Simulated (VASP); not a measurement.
# TiRe (Fm-3m) in VASP: a series of runs

The runs below take TiRe through single point, with PBEsol.

All numbers are computed with VASP 6.6.1; they aren't measurements. Logs are shortened: lines on timing, memory, paths and dates and some standing lists are left out, and cuts for length are marked.

### 1 The cell of the first run

Symmetry: Fm-3m, No. 225, cubic system. The conventional cell has a = 4.807 Å, b = 4.807 Å, c = 4.807 Å, α = 90.00°, β = 90.00°, γ = 90.00°. Within 3.2 Å of Ti (site symmetry m-3m) lie 6 Re at 2.40 Å. Re (site symmetry m-3m) has 6 Ti at 2.40 Å within 3.2 Å.

### 2 Single point, PBEsol

Contents of INCAR:

```
SYSTEM = TiRe
PREC = Accurate ; ENCUT = 600
EDIFF = 1E-6 ; ISMEAR = 1
SIGMA = 0.05 ; LREAL = .False.
LASPH = .True. ; NELM = 120
ALGO = Normal ; ISIF = 2
LWAVE = .False. ; LCHARG = .False.
GGA = PS ; NBANDS = 16
GGA_COMPAT = .False.
```

Contents of KPOINTS:

```
regular mesh
0
Gamma
  6 6 6
  0 0 0
```

Contents of POSCAR:

```
TiRe
1.0
    0.0000000000      2.4036758088      2.4036758088
    2.4036758088      0.0000000000      2.4036758088
    2.4036758088      2.4036758088      0.0000000000
Ti Re
1 1
Direct
    0.0000000000      0.0000000000      0.0000000000
    0.5000000000      0.5000000000      0.5000000000
```

Potentials or basis: VASP PAW PBE potentials, release 64 (Ti_sv, Re).

Launch:

```sh
$ cat potpaw_PBE.64/Ti_sv/POTCAR potpaw_PBE.64/Re/POTCAR > POTCAR
$ mpirun -np 1 vasp_std > vasp.out
```

OUTCAR:

```text
SYSTEM = TiRe
   PREC = Accurate
   ENCUT = 600
   EDIFF = 1E-6
   ISMEAR = 1
   LREAL = .False.
   LASPH = .True.
   NELM = 120
   ISIF = 2
   GGA = PS

 ion  position               nearest neighbor table
   1  0.000  0.000  0.000-   2 2.40   2 2.40   2 2.40   2 2.40   2 2.40   2 2.40
   2  0.500  0.500  0.500-   1 2.40   1 2.40   1 2.40   1 2.40   1 2.40   1 2.40

  LATTYP: Found a face centered cubic cell.
 ALAT       =     4.8073516176

  Lattice vectors:

 A1 = (   0.0000000000,   2.4036758088,   2.4036758088)
 A2 = (   2.4036758088,   0.0000000000,   2.4036758088)
 A3 = (   2.4036758088,   2.4036758088,   0.0000000000)

Analysis of symmetry for initial positions (statically):
=====================================================================
 Subroutine PRICEL returns:
 Original cell was already a primitive cell.

 Routine SETGRP: Setting up the symmetry group for a
 face centered cubic supercell.

 Subroutine GETGRP returns: Found 48 space group operations
 (whereof 48 operations were pure point group operations)
 out of a pool of 48 trial point group operations.

The static configuration has the point symmetry O_h .

Analysis of symmetry for dynamics (positions and initial velocities):
=====================================================================
 Subroutine PRICEL returns:
 Original cell was already a primitive cell.

 Routine SETGRP: Setting up the symmetry group for a
 face centered cubic supercell.

 Subroutine GETGRP returns: Found 48 space group operations
 (whereof 48 operations were pure point group operations)
 out of a pool of 48 trial point group operations.

The dynamic configuration has the point symmetry O_h .

 Subroutine INISYM returns: Found 48 space group operations
 (whereof 48 operations are pure point group operations),
 and found     1 'primitive' translations

----------------------------------------------------------------------------------------

                                     Primitive cell

  volume of cell :      27.7752

  direct lattice vectors                    reciprocal lattice vectors
     0.000000000  2.403675809  2.403675809    -0.208014741  0.208014741  0.208014741
     2.403675809  0.000000000  2.403675809     0.208014741 -0.208014741  0.208014741
     2.403675809  2.403675809  0.000000000     0.208014741  0.208014741 -0.208014741

  length of vectors
     3.399310928  3.399310928  3.399310928     0.360292100  0.360292100  0.360292100

  position of ions in fractional coordinates (direct lattice)
     0.000000000  0.000000000  0.000000000
     0.500000000  0.500000000  0.500000000

  ion indices of the primitive-cell ions
   primitive index   ion index
                 1           1
                 2           2

----------------------------------------------------------------------------------------

 KPOINTS: regular mesh

Automatic generation of k-mesh.
 Grid dimensions read from file:
 generate k-points for:    6    6    6

 Generating k-lattice:

  Cartesian coordinates                     Fractional coordinates (reciprocal lattice)
    -0.034669123  0.034669123  0.034669123     0.166666667  0.000000000  0.000000000
     0.034669123 -0.034669123  0.034669123     0.000000000  0.166666667  0.000000000
     0.034669123  0.034669123 -0.034669123     0.000000000  0.000000000  0.166666667

  Length of vectors
     0.060048683  0.060048683  0.060048683

  Shift w.r.t. Gamma in fractional coordinates (k-lattice)
     0.000000000  0.000000000  0.000000000

 Subroutine IBZKPT returns following result:
 ===========================================

 Found     16 irreducible k-points:

 Following reciprocal coordinates:
            Coordinates               Weight
  0.000000  0.000000  0.000000      1.000000
  0.166667  0.000000  0.000000      8.000000
  0.333333  0.000000  0.000000      8.000000
  0.500000  0.000000  0.000000      4.000000
  0.166667  0.166667  0.000000      6.000000
  0.333333  0.166667  0.000000     24.000000
[... 8 lines left out ...]
 -0.333333  0.333333  0.166667     24.000000
 -0.333333  0.500000  0.166667     12.000000
   k-points           NKPTS =     16   k-points in BZ     NKDIM =     16   number of bands    NBANDS=     16
   number of dos      NEDOS =    301   number of ions     NIONS =      2
   total plane-waves  NPLWV =  21952
   dimension x,y,z NGX =    28 NGY =   28 NGZ =   28
   dimension x,y,z NGXF=    56 NGYF=   56 NGZF=   56
   ions per type =               1   1
   NGX,Y,Z   is equivalent  to a cutoff of  13.69, 13.69, 13.69 a.u.
   NGXF,Y,Z  is equivalent  to a cutoff of  27.39, 27.39, 27.39 a.u.
 SYSTEM =  TiRe
   PREC   = accura    normal or accurate (medium, high low for compatibility)
   ISTART =      0    job   : 0-new  1-cont  2-samecut
   ICHARG =      2    charge: 1-file 2-atom 10-const
   ISPIN  =      1    spin polarized calculation?
   LNONCOLLINEAR =      F non collinear calculations
   LSORBIT =      F    spin-orbit coupling
   LASPH  =      T    aspherical Exc in radial PAW
   ENCUT  =  600.0 eV  44.10 Ry    6.64 a.u.   6.79  6.79  6.79*2*pi/ulx,y,z
   NELM   =    120;   NELMIN=  2; NELMDL= -5     # of ELM steps
   EDIFF  = 0.1E-05   stopping-criterion for ELM
   LREAL  =      F    real-space projection
   EDIFFG = 0.1E-04   stopping-criterion for IOM
   NSW    =      0    number of steps for IOM
   IBRION =     -1    ionic relax: 0-MD 1-quasi-New 2-CG
   NFREE  =      0    steps in history (QN), initial steepest desc. (CG)
   ISIF   =      2    stress and relaxation
   ISYM   =      2    0-nonsym 1-usesym 2-fastsym
   POTIM  = 0.5000    time-step for ionic-motion
   TEBEG  =    0.0;   TEEND  =   0.0 temperature during run
   PSTRESS=    0.0 pullay stress
   NELECT =      19.0000    total number of electrons
   NUPDOWN=      -1.0000    fix difference up-down
   EMIN   =  10.00;   EMAX   =-10.00  energy-range for DOS
   EFERMI =   0.00;   METHOD = LEGACY
   ISMEAR =     1;   SIGMA  =   0.05  broadening in eV -4-tet -1-fermi 0-gaus
   EFERMI_NEDOS =   21; number of points for ismear=-14 and -15
   IALGO  =     38    algorithm
   IMIX   =      4    mixing-type and parameters
     AMIX     =   0.40;   BMIX     =  1.00
     AMIX_MAG =   1.60;   BMIX_MAG =  1.00
  volume/ion in A,a.u.               =      13.89        93.72
  Fermi-wavevector in a.u.,A,eV,Ry     =   1.442470  2.725873 28.309912  2.080720
  Thomas-Fermi vector in A             =   2.560987
   LORBIT       =      0    0 simple, 1 ext, 2 COOP (PROOUT), +10 PAW based schemes
   GGA     = PS    functional components
   LHFCALC =     F    Hartree Fock is set to
   AEXX    =    0.0000 exact exchange contribution
   IVDW    =     0    specifies the selected vdW correction
   LEPSILON=     F    determine dielectric tensor
   LRPA    =     F    only Hartree local field effects (RPA)
 non-spin polarized calculation
 Methfessel and Paxton  Order N= 1 SIGMA  =   0.05
  energy-cutoff  :      600.00
  volume of cell :       27.78
 maximum number of plane-waves:       941
   NGX = 13   NGY = 13   NGZ = 13

 number of electron      19.0000001 magnetization

 Free energy of the ion-electron system (eV)
  ---------------------------------------------------
  ext. energy  EPLUGINS =         0.00000000
  ---------------------------------------------------
  free energy    TOTEN  =       -19.41207696 eV

  energy without entropy =      -19.41120238  energy(sigma->0) =      -19.41178543

 E-fermi :   9.1933     XC(G=0): -13.3571

 val. band max:        9.1896841747   @ k =   0.5000   0.3333   0.1667
 cond. band min:       9.3034623480   @ k =   0.5000   0.1667   0.0000
 fundamental gap:      0.1137781733
 Fermi energy:         9.1933349335

 k-point     1 :       0.0000    0.0000    0.0000
  band No.  band energies     occupation
      1     -46.4132      2.00000
      2     -22.7993      2.00000
      3     -22.7993      2.00000
      4     -22.7993      2.00000
      5       1.2621      2.00000
      6       5.2809      2.00000
[... 8 lines left out ...]
     15      17.2697      0.00000
     16      18.0688      0.00000

 k-point     2 :       0.1667    0.0000    0.0000
  band No.  band energies     occupation
      1     -46.4018      2.00000
      2     -22.8586      2.00000
      3     -22.8259      2.00000
      4     -22.8259      2.00000
      5       2.0350      2.00000
      6       5.3434      2.00000
[... 8 lines left out ...]
     15      15.7559      0.00000
     16      19.3250      0.00000

 k-point     3 :       0.3333    0.0000    0.0000
  band No.  band energies     occupation
      1     -46.3791      2.00000
      2     -22.9746      2.00000
      3     -22.8786      2.00000
      4     -22.8786      2.00000
      5       3.8420      2.00000
      6       5.6482      2.00000
[... 8 lines left out ...]
     15      13.0269      0.00000
     16      16.5308      0.00000

 k-point     4 :       0.5000    0.0000    0.0000
  band No.  band energies     occupation
      1     -46.3677      2.00000
      2     -23.0314      2.00000
      3     -22.9047      2.00000
      4     -22.9047      2.00000
      5       4.6583      2.00000
      6       6.5410      2.00000
[... 8 lines left out ...]
     15      11.9494      0.00000
     16      13.6239      0.00000

 k-point     5 :       0.1667    0.1667    0.0000
  band No.  band energies     occupation
      1     -46.4004      2.00000
      2     -22.8991      2.00000
      3     -22.8114      2.00000
      4     -22.8114      2.00000
      5       2.2133      2.00000
      6       4.7538      2.00000
[... 8 lines left out ...]
     15      17.2160      0.00000
     16      19.7797      0.00000

 k-point     6 :       0.3333    0.1667    0.0000
  band No.  band energies     occupation
      1     -46.3863      2.00000
      2     -22.9588      2.00000
      3     -22.8548      2.00000
      4     -22.8430      2.00000
      5       3.6004      2.00000
      6       4.6291      2.00000
[... 8 lines left out ...]
     15      15.4527      0.00000
     16      18.6455      0.00000

 k-point     7 :       0.5000    0.1667    0.0000
  band No.  band energies     occupation
      1     -46.3735      2.00000
      2     -22.9902      2.00000
      3     -22.8995      2.00000
      4     -22.8887      2.00000
      5       4.7470      2.00000
      6       5.8086      2.00000
[... 8 lines left out ...]
     15      13.0184      0.00000
     16      14.4770      0.00000

 k-point     8 :      -0.3333    0.1667    0.0000
  band No.  band energies     occupation
      1     -46.3749      2.00000
      2     -22.9949      2.00000
      3     -22.9029      2.00000
      4     -22.8687      2.00000
      5       4.6039      2.00000
      6       5.6837      2.00000
[... 8 lines left out ...]
     15      12.7895      0.00000
     16      16.4848      0.00000

 k-point     9 :      -0.1667    0.1667    0.0000
  band No.  band energies     occupation
      1     -46.3891      2.00000
      2     -22.9361      2.00000
      3     -22.8717      2.00000
      4     -22.8254      2.00000
      5       3.1070      2.00000
      6       5.1693      2.00000
[... 8 lines left out ...]
     15      14.6242      0.00000
     16      20.3687      0.00000

 k-point    10 :       0.3333    0.3333    0.0000
  band No.  band energies     occupation
      1     -46.3892      2.00000
      2     -22.9529      2.00000
      3     -22.8319      2.00000
      4     -22.8319      2.00000
      5       3.7413      2.00000
      6       4.1556      2.00000
[... 8 lines left out ...]
     15      17.1122      0.00000
     16      19.0932      0.00000

 k-point    11 :       0.5000    0.3333    0.0000
  band No.  band energies     occupation
      1     -46.3850      2.00000
      2     -22.9235      2.00000
      3     -22.8728      2.00000
      4     -22.8565      2.00000
      5       3.8725      2.00000
      6       5.5132      2.00000
[... 8 lines left out ...]
     15      14.5855      0.00000
     16      15.7561      0.00000

 k-point    12 :      -0.3333    0.3333    0.0000
  band No.  band energies     occupation
      1     -46.3779      2.00000
      2     -22.9549      2.00000
      3     -22.8919      2.00000
      4     -22.8805      2.00000
      5       4.7724      2.00000
      6       6.3078      2.00000
[... 8 lines left out ...]
     15      13.1457      0.00000
     16      15.4314      0.00000

 k-point    13 :       0.5000    0.5000    0.0000
  band No.  band energies     occupation
      1     -46.3908      2.00000
      2     -22.9091      2.00000
      3     -22.8404      2.00000
      4     -22.8404      2.00000
      5       3.3160      2.00000
      6       5.3454      2.00000
[... 8 lines left out ...]
     15      16.1887      0.00000
     16      16.1887      0.00000

 k-point    14 :       0.5000    0.3333    0.1667
  band No.  band energies     occupation
      1     -46.3807      2.00000
      2     -22.9631      2.00000
      3     -22.8910      2.00000
      4     -22.8495      2.00000
      5       4.5991      2.00000
      6       4.8230      2.00000
[... 8 lines left out ...]
     15      14.0009      0.00000
     16      17.8702      0.00000

 k-point    15 :      -0.3333    0.3333    0.1667
  band No.  band energies     occupation
      1     -46.3779      2.00000
      2     -22.9552      2.00000
      3     -22.8877      2.00000
      4     -22.8844      2.00000
      5       5.1608      2.00000
      6       5.5644      2.00000
[... 8 lines left out ...]
     15      14.1948      0.00000
     16      14.3978      0.00000

 k-point    16 :      -0.3333    0.5000    0.1667
  band No.  band energies     occupation
      1     -46.3836      2.00000
      2     -22.9109      2.00000
      3     -22.8940      2.00000
      4     -22.8597      2.00000
      5       4.2442      2.00000
      6       6.0745      2.00000
[... 8 lines left out ...]
     15      14.1236      0.00000
     16      15.1481      0.00000

------------------------ aborting loop because EDIFF is reached ----------------------------------------

  FORCE on cell =-STRESS in cart. coord.  units (eV):
  Direction    XX          YY          ZZ          XY          YZ          ZX
  --------------------------------------------------------------------------------------
  -------------------------------------------------------------------------------------
  Total        7.9532273      7.9532273      7.9532273     -0.0000000      0.0000000      0.0000000
  in kB      458.7713667    458.7713667    458.7713667     -0.0000000      0.0000000      0.0000000
  external PRESSURE =     458.7713667 kB  Pullay stress =       0.0000000 kB

 VOLUME and BASIS-vectors are now :
 -----------------------------------------------------------------------------
  energy-cutoff  :      600.00
  volume of cell :       27.78
      direct lattice vectors                 reciprocal lattice vectors
     0.000000000  2.403675809  2.403675809    -0.208014741  0.208014741  0.208014741
     2.403675809  0.000000000  2.403675809     0.208014741 -0.208014741  0.208014741
     2.403675809  2.403675809  0.000000000     0.208014741  0.208014741 -0.208014741

 POSITION                                       TOTAL-FORCE (eV/Angst)
 -----------------------------------------------------------------------------------
      0.00000      0.00000      0.00000        -0.000000      0.000000      0.000000
      2.40368      2.40368      2.40368         0.000000     -0.000000     -0.000000
 -----------------------------------------------------------------------------------
    total drift:                               -0.000000      0.000000      0.000000

  FREE ENERGIE OF THE ION-ELECTRON SYSTEM (eV)
  ---------------------------------------------------
  free  energy   TOTEN  =       -19.4120769554 eV

  energy  without entropy=      -19.4112023776  energy(sigma->0) =      -19.41178543
```

Run time: 8.3 s. Hardware: 1 thread of Intel Xeon 6975P-C (Granite Rapids), shared host; peak memory 0.15 GiB.

Results:

```
Free energy            : -19.4121 eV
Pressure               : 45.9 GPa
Band gap on the k mesh : zero (an odd number of electrons rules out a gap without spin polarisation)
```

Caveat: the k points lie up to 0.38 Å⁻¹ apart, too coarse for converged energies and pressures of a metal; the PAW data sets were made with another functional, which shifts forces and pressure a little; spin-orbit coupling is left out, which moves the levels of the heavy elements.

### 3 Single point, PBEsol

This run uses another cell than the first one, of 14.55 Å³/atom.

INCAR is that of step 2.

Contents of KPOINTS:

```
Automatic mesh
0
Gamma
  6 6 6
  0 0 0
```

Contents of POSCAR:

```
TiRe
1.0
    0.0000000000      2.4413927000      2.4413927000
    2.4413927000      0.0000000000      2.4413927000
    2.4413927000      2.4413927000      0.0000000000
Ti Re
1 1
Direct
    0.0000000000      0.0000000000      0.0000000000
    0.5000000000      0.5000000000      0.5000000000
```

Potentials or basis: VASP PAW PBE potentials, release 64 (Ti_sv, Re).

Launch:

```sh
$ cat potpaw_PBE.64/Ti_sv/POTCAR potpaw_PBE.64/Re/POTCAR > POTCAR
$ mpirun -np 1 vasp_std > vasp.out
```

It took 9.1 s on 1 thread of Intel Xeon 6975P-C (Granite Rapids), shared host; peak memory 0.15 GiB.

The run converged. Its results:

```
Free energy            : -19.7268 eV
Pressure               : 30.5 GPa
Band gap on the k mesh : zero (an odd number of electrons rules out a gap without spin polarisation)
```

Levels at points of the mesh, in eV from the Fermi level:
| k point | band 7 | band 8 | band 9 | band 10 | band 11 | band 12 | band 13 | band 14 |
| --- | --- | --- | --- | --- | --- | --- | --- | --- |
| (0.00, 0.00, 0.00) | -3.65 | -3.52 | -3.52 | -3.52 | 5.23 | 5.23 | 5.23 | 7.63 |
| (0.50, 0.00, 0.00) | -1.32 | -1.32 | 0.71 | 0.71 | 0.79 | 0.79 | 2.39 | 2.39 |
| (0.50, 0.50, 0.00) | -2.57 | -1.60 | 0.06 | 1.17 | 1.17 | 2.90 | 2.90 | 5.55 |

Caveat: the k points lie up to 0.37 Å⁻¹ apart, too coarse for converged energies and pressures of a metal; the PAW data sets were made with another functional, which shifts forces and pressure a little; spin-orbit coupling is left out, which moves the levels of the heavy elements.

The gap in the log of VASP goes by the Fermi energy; the results here count the filled bands.